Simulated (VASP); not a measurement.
Here is the system:

```
CELL_PARAMETERS angstrom
      2.01963    -3.49810     0.00000
      2.01963     3.49810     0.00000
      0.00000     0.00000     5.08015
ATOMIC_POSITIONS crystal
  Te 0.33333 0.66667 0.26332
  Te 0.66667 0.33333 0.73668
  Pt 0.00000 0.00000 0.00000
```

Method: MS2 meta-GGA, VASP's PBE PAW potentials (set 64) (plane waves; VASP). Numerical set-up: 520 eV cut-off, 10×10×7 Γ-centred mesh, tetrahedra with Blöchl corrections, potentials Te Pt.

The cores are frozen, which limits the accuracy of field gradients.

Q: Give the principal components of the electric field gradient (V/Å²) and the asymmetry η at each nucleus.

A: 
| atom | Vxx | Vyy | Vzz | η |
|---|---|---|---|---|
| Te1 | 12.9 | 12.9 | -25.9 | 0.00 |
| Te2 | 12.9 | 12.9 | -25.9 | 0.00 |
| Pt3 | -63.8 | -63.8 | 127.6 | 0.00 |

The compound is PtTe2 in the 1T layered structure. It was relaxed first.
